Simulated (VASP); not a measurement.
Calculation: PBE GGA, VASP's PBE PAW potentials (set 64) (plane waves; VASP 6.6.1).

A VASP calculation is set up with these files.

**INCAR**
```
! general
SYSTEM  = Ir(210) slab
PREC    = Normal
ENCUT   = 400
LREAL   = .False.
LASPH   = .True.

! electronic loop
EDIFF   = 1E-6
NELM    = 100
NELMIN  = 4
ALGO    = Normal
LMAXMIX = 6

! smearing
ISMEAR  = 1
SIGMA   = 0.1

! functional
GGA     = PE

! output
LWAVE   = .False.
LCHARG  = .False.
LORBIT  = 11
LVHAR   = .True.

! other
LDIPOL  = .True.
IDIPOL  = 3
DIPOL   = 0.5 0.5 0.5
```

### KPOINTS
```
Automatic mesh
0
Gamma
8 8 1
0 0 0
```

POSCAR:
```
Ir(210) slab
1
    4.7420032042     0.0000000000     0.0000000000
    3.1613358056     3.5344803637     0.0000000000
    0.0000000000     0.0000000000    25.5135435146
Ir
12
Direct
  0.3505344171   0.3505344171   0.3198509256
  0.6520322257   0.6520322257   0.3493672068
  0.9542285855   0.9542285855   0.3780304234
  0.2457962020   0.2457962020   0.4163447452
  0.5464482290   0.5464482290   0.4498259168
  0.8503712229   0.8503712229   0.4825278649
  0.1496287771   0.1496287771   0.5174721351
  0.4535517710   0.4535517710   0.5501740832
  0.7542037980   0.7542037980   0.5836552548
  0.0457714145   0.0457714145   0.6219695766
  0.3479677743   0.3479677743   0.6506327932
  0.6494655829   0.6494655829   0.6801490744
```

POTCAR, in this order: Ir (PBE.64 set). Program: vasp_std. Read from the step before: WAVECAR.

The resulting files:

### OUTCAR
```
 ion  position               nearest neighbor table
   1  0.351  0.351  0.320-   3 2.60   3 2.60   4 2.62   2 2.70   2 2.70   2 2.72
   2  0.652  0.652  0.349-   3 2.69   3 2.69   1 2.70   1 2.70   4 2.71   4 2.71   3 2.72   1 2.72
                             5 2.72
   3  0.954  0.954  0.378-   1 2.60   1 2.60   2 2.69   2 2.69   4 2.71   2 2.72   5 2.78   5 2.78
                             6 2.81   4 2.82   4 2.82
   4  0.246  0.246  0.416-   1 2.62   2 2.71   2 2.71   3 2.71   7 2.71   6 2.72   6 2.72   5 2.73
                             5 2.73   5 2.74   3 2.82   3 2.82
   5  0.546  0.546  0.450-   8 2.68   6 2.71   6 2.71   2 2.72   4 2.73   4 2.73   4 2.74   7 2.74
                             7 2.74   6 2.76   3 2.78   3 2.78
   6  0.850  0.850  0.483-   5 2.71   5 2.71   9 2.71   4 2.72   4 2.72   7 2.74   8 2.74   8 2.74
                             7 2.75   7 2.75   5 2.76   3 2.81
   7  0.150  0.150  0.517-   8 2.71   8 2.71   4 2.71   9 2.72   9 2.72   6 2.74   5 2.74   5 2.74
                             6 2.75   6 2.75   8 2.76  10 2.81
   8  0.454  0.454  0.550-   5 2.68   7 2.71   7 2.71  11 2.72   9 2.73   9 2.73   9 2.74   6 2.74
                             6 2.74   7 2.76  10 2.78  10 2.78
   9  0.754  0.754  0.584-  12 2.62  11 2.71  11 2.71  10 2.71   6 2.71   7 2.72   7 2.72   8 2.73
                             8 2.73   8 2.74  10 2.82  10 2.82
  10  0.046  0.046  0.622-  12 2.60  12 2.60  11 2.69  11 2.69   9 2.71  11 2.72   8 2.78   8 2.78
                             7 2.81   9 2.82   9 2.82
  11  0.348  0.348  0.651-  10 2.69  10 2.69  12 2.70  12 2.70   9 2.71   9 2.71  10 2.72  12 2.72
                             8 2.72
  12  0.649  0.649  0.680-  10 2.60  10 2.60   9 2.62  11 2.70  11 2.70  11 2.72
  LATTYP: Found a base centered orthorhombic cell.
 ALAT       =     3.8718291370
 B/A-ratio  =     2.2360681955
 C/A-ratio  =     6.5895323920
 Subroutine PRICEL returns:
 Original cell was already a primitive cell.
 Subroutine GETGRP returns: Found  4 space group operations
The static configuration has the point symmetry C_2h.
The dynamic configuration has the point symmetry C_2h.
 Subroutine INISYM returns: Found  4 space group operations
 Subroutine IBZKPT returns following result:
 Found     21 irreducible k-points:

 Following reciprocal coordinates:
            Coordinates               Weight
  0.000000  0.000000  0.000000      1.000000
  0.125000  0.000000  0.000000      4.000000
  0.250000  0.000000  0.000000      4.000000
  0.375000  0.000000  0.000000      4.000000
  0.500000  0.000000  0.000000      2.000000
  0.125000  0.125000  0.000000      2.000000
  0.250000  0.125000  0.000000      4.000000
  0.375000  0.125000  0.000000      4.000000
  0.500000  0.125000  0.000000      4.000000
 -0.375000  0.125000  0.000000      4.000000
 -0.250000  0.125000  0.000000      4.000000
 -0.125000  0.125000  0.000000      2.000000
  0.250000  0.250000  0.000000      2.000000
  0.375000  0.250000  0.000000      4.000000
  0.500000  0.250000  0.000000      4.000000
 -0.375000  0.250000  0.000000      4.000000
 -0.250000  0.250000  0.000000      2.000000
  0.375000  0.375000  0.000000      2.000000
  0.500000  0.375000  0.000000      4.000000
 -0.375000  0.375000  0.000000      2.000000
  0.500000  0.500000  0.000000      1.000000
   k-points           NKPTS =     21   k-points in BZ     NKDIM =     21   number of bands    NBANDS=     64
   number of dos      NEDOS =    301   number of ions     NIONS =     12
   total plane-waves  NPLWV =  72576
   dimension x,y,z NGX =    24 NGY =   24 NGZ =  126
   dimension x,y,z NGXF=    48 NGYF=   48 NGZF=  252
   ions per type =              12
   PREC   = normal    normal or accurate (medium, high low for compatibility)
   ISTART =      1    job   : 0-new  1-cont  2-samecut
   ICHARG =      0    charge: 1-file 2-atom 10-const
   ISPIN  =      1    spin polarized calculation?
   LNONCOLLINEAR =      F non collinear calculations
   LSORBIT =      F    spin-orbit coupling
   INIWAV =      1    electr: 0-lowe 1-rand  2-diag
   ENCUT  =  400.0 eV  29.40 Ry    5.42 a.u.   7.73  7.73 41.61*2*pi/ulx,y,z
   NELM   =    100;   NELMIN=  4; NELMDL=  0     # of ELM steps
   EDIFF  = 0.1E-05   stopping-criterion for ELM
...
```

**OSZICAR**
```
       N       E                     dE             d eps       ncg     rms          rms(c)
DAV:   1    -0.998472465313E+02   -0.99847E+02   -0.74475E-04  4976   0.161E-01    0.134E-01
DAV:   2    -0.998527955990E+02   -0.55491E-02   -0.22598E-02  5168   0.102E+00    0.714E-01
DAV:   3    -0.998470008919E+02    0.57947E-02   -0.14394E-02  5192   0.864E-01    0.408E-02
DAV:   4    -0.998470148717E+02   -0.13980E-04   -0.32693E-04  3944   0.838E-02    0.127E-02
DAV:   5    -0.998470158804E+02   -0.10086E-05   -0.16664E-05  3816   0.231E-02    0.665E-03
DAV:   6    -0.998470157230E+02    0.15740E-06   -0.12728E-06  2000   0.103E-02
   1 F= -.99847016E+02 E0= -.99846678E+02  d E =-.101194E-02
```

OUTCAR:
```
------------------------ aborting loop because EDIFF is reached ----------------------------------------
  FORCE on cell =-STRESS in cart. coord.  units (eV):
  Direction    XX          YY          ZZ          XY          YZ          ZX
  --------------------------------------------------------------------------------------
  Total       -7.3835013     -5.5592628     -0.5189505     -1.0197805     -0.1824376     -0.4079427
  in kB      -27.6639849    -20.8290559     -1.9443673     -3.8208419     -0.6835444     -1.5284513
  external PRESSURE =     -16.8124694 kB  Pullay stress =       0.0000000 kB
  volume of cell :      427.62
      direct lattice vectors                 reciprocal lattice vectors
     4.742003204  0.000000000  0.000000000     0.210881342 -0.188618034  0.000000000
     3.161335806  3.534480364  0.000000000     0.000000000  0.282927021  0.000000000
     0.000000000  0.000000000 25.513543515     0.000000000  0.000000000  0.039194869
 POSITION                                       TOTAL-FORCE (eV/Angst)
 -----------------------------------------------------------------------------------
      2.77039      1.23896      8.16053         0.018340      0.008202      0.022515
      5.15323      2.30460      8.91360         0.016628      0.007436      0.010727
      7.54159      3.37270      9.64490         0.003921      0.001754      0.023329
      1.94261      0.86876     10.62243         0.020168      0.009019      0.010406
      4.31877      1.93141     11.47665         0.000671      0.000300      0.009288
      6.72077      3.00562     12.31100         0.005727      0.002561     -0.010243
      1.18257      0.52886     13.20255        -0.005727     -0.002561      0.010243
      3.58457      1.60307     14.03689        -0.000671     -0.000300     -0.009288
      5.96073      2.66572     14.89111        -0.020168     -0.009019     -0.010406
      0.36175      0.16178     15.86865        -0.003921     -0.001754     -0.023329
      2.75011      1.22989     16.59995        -0.016628     -0.007436     -0.010727
      5.13295      2.29552     17.35301        -0.018340     -0.008202     -0.022515
 -----------------------------------------------------------------------------------
    total drift:                                0.000000      0.000000      0.000000
  FREE ENERGIE OF THE ION-ELECTRON SYSTEM (eV)
  ---------------------------------------------------
  free  energy   TOTEN  =       -99.8470157230 eV

  energy  without entropy=      -99.8460037856  energy(sigma->0) =      -99.84667841

 total charge

# of ion       s       p       d       tot
------------------------------------------
    1        0.658   0.398   7.004   8.060
    2        0.668   0.594   6.903   8.166
    3        0.672   0.668   6.935   8.275
    4        0.666   0.712   6.943   8.322
    5        0.663   0.704   6.947   8.313
    6        0.659   0.703   6.946   8.309
    7        0.659   0.703   6.946   8.309
    8        0.663   0.704   6.947   8.313
    9        0.666   0.712   6.943   8.322
   10        0.672   0.668   6.935   8.275
   11        0.668   0.594   6.903   8.166
   12        0.658   0.398   7.004   8.060
--------------------------------------------------
tot          7.972   7.559  83.356  98.887
```
(Selected blocks of OUTCAR.)

OUTCAR:
```
 val. band max:        1.0302034857   @ k =   0.5000   0.3750   0.0000

 cond. band min:       1.0418836894   @ k =   0.3750   0.2500   0.0000


 Fermi energy:         1.0387023910

 k-point     1 :       0.0000    0.0000    0.0000
  band No.  band energies     occupation
      1      -9.3311      2.00000
      2      -8.1252      2.00000
      3      -6.6185      2.00000
      4      -6.2380      2.00000
      5      -5.7124      2.00000
      6      -5.3572      2.00000
      7      -5.2512      2.00000
      8      -4.9120      2.00000
      9      -4.9116      2.00000
     10      -4.9045      2.00000
     11      -4.6610      2.00000
     12      -4.4463      2.00000
     13      -4.3636      2.00000
     14      -4.3107      2.00000
     15      -4.2596      2.00000
     16      -4.1676      2.00000
     17      -3.9510      2.00000
     18      -3.6607      2.00000
     19      -3.6209      2.00000
     20      -3.6120      2.00000
     21      -3.5345      2.00000
     22      -3.4616      2.00000
     23      -3.1806      2.00000
     24      -3.0481      2.00000
     25      -2.9572      2.00000
     26      -2.8287      2.00000
     27      -2.8143      2.00000
     28      -2.7551      2.00000
     29      -2.5119      2.00000
     30      -2.4338      2.00000
     31      -2.3409      2.00000
     32      -2.0420      2.00000
     33      -1.7979      2.00000
     34      -1.7700      2.00000
     35      -1.7098      2.00000
     36      -1.4777      2.00000
     37      -1.0275      2.00000
     38      -0.8793      2.00000
     39      -0.8488      2.00000
     40      -0.8055      2.00000
     41      -0.5430      2.00000
     42      -0.4706      2.00000
     43      -0.3559      2.00000
     44      -0.3000      2.00000
     45      -0.0283      2.00000
     46       0.0502      2.00000
     47       0.1137      2.00000
     48       0.1547      2.00000
     49       0.1938      2.00000
     50       0.3412      2.00000
     51       0.5546      2.00000
...
```

Unless said otherwise, spin-orbit coupling is left out, though it shifts the bands of the heavy elements here.

The cell is a thin slab with vacuum, built from Ir (fcc): (210) face.
